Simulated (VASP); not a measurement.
Input:

```yaml
crystal:
  lattice:
    - [0.00000, 3.36456, 3.36456]
    - [3.36456, 0.00000, 3.36456]
    - [3.36456, 3.36456, 0.00000]
  atoms:
    - { symbol: Sn, position: [0.00000, 0.00000, 0.00000] }
    - { symbol: Sn, position: [0.25000, 0.25000, 0.25000] }
```

Level of theory: RPBE GGA, VASP's PBE PAW potentials (set 64) (plane waves; VASP). Run with 520 eV cut-off, 11×11×11 Γ-centred mesh, tetrahedra with Blöchl corrections, potentials Sn_d.

Unless said otherwise, spin-orbit coupling is left out, though it shifts the bands of the heavy elements here.

### Question
Tabulate the total density of states (states/eV per cell) against energy (eV; zero at the valence-band maximum or, without a gap, the Fermi level).

### Answer

```csv
E (eV),DOS (states/eV)
-9.94,0.01
-9.71,0.27
-9.48,0.43
-9.25,0.56
-9.02,0.69
-8.79,0.85
-8.56,1.16
-8.33,1.35
-8.10,1.15
-7.87,0.96
-7.64,0.77
-7.42,0.59
-7.19,0.01
-6.96,0.12
-6.73,0.63
-6.50,0.75
-6.27,0.91
-6.04,1.13
-5.81,1.12
-5.58,0.75
-5.35,0.59
-5.12,0.47
-4.90,0.40
-4.67,0.34
-4.44,0.27
-4.21,0.24
-3.98,0.20
-3.75,0.17
-3.52,0.13
-3.29,0.11
-3.18,0.10
-2.95,0.19
-2.72,2.13
-2.49,1.49
-2.26,1.78
-2.03,2.19
-1.80,2.04
-1.58,1.94
-1.35,1.77
-1.12,1.67
-0.89,1.11
-0.66,0.67
-0.43,0.41
-0.20,0.20
0.03,0.05
0.26,0.13
0.49,0.32
0.71,0.51
0.94,0.80
1.17,1.41
1.40,2.87
1.63,1.67
1.86,1.12
2.09,1.11
2.32,1.18
2.55,1.23
2.78,1.14
3.00,1.96
3.23,2.08
3.46,1.38
```
Within 2 eV below the Fermi level the largest weight inside VASP's projection spheres is Sn p.

The compound is Sn in the diamond structure, grey tin, stable below 13 °C. It was relaxed first, which changed the volume by +12 %.
